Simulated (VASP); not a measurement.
```
CELL_PARAMETERS angstrom
      0.00000     3.39694     3.27833
      3.38823     0.00000     3.27833
      3.38823     3.39694     0.00000
ATOMIC_POSITIONS crystal
  Sr 0.00000 0.00000 0.00000
  Te 0.49602 0.50398 0.50398
```

The base run (VASP): PBE GGA, plane waves, VASP's PBE PAW potentials (set 64). Settings: 400 eV cut-off, 6×6×6 Γ-centred mesh, Gaussian smearing of 0.050 eV, potentials Sr_sv Te.

One setting is varied; ΔE counts from the most expensive setting. The base run took about 10 core-seconds. Times come from single runs on busy shared machines, so they are rough: good to a factor of about 2.

The pressure holds a Pulay error that falls with the cut-off, as the column shows.

| setting | cost over the base run | electronic steps | ΔE (meV/atom) | pressure (GPa) |
|---|---|---|---|---|
| ENCUT = 150 | within a factor of 2 | 13 | -121.4 | -3.73 |
| base run | reference | 12 | 1.0 | 0.34 |
| ENCUT = 350 | within a factor of 2 | 12 | 1.0 | 0.35 |
| ENCUT = 500 | within a factor of 2 | 12 | 0.1 | 0.36 |
| ENCUT = 525 | within a factor of 2 | 12 | 0.0 | 0.36 |
| ENCUT = 600 | about 2 times | 12 | 0.1 | 0.37 |
| ENCUT = 775 | about 3 times | 12 | 0.0 | 0.37 |
| ENCUT = 800 | about 5 times | 12 | 0.0 | 0.37 |

Left out are runs that failed, have no time on record or changed the cell.

The compound is SrTe in the rock salt structure. The cell was not relaxed at this level, it is distorted from the ideal structure.
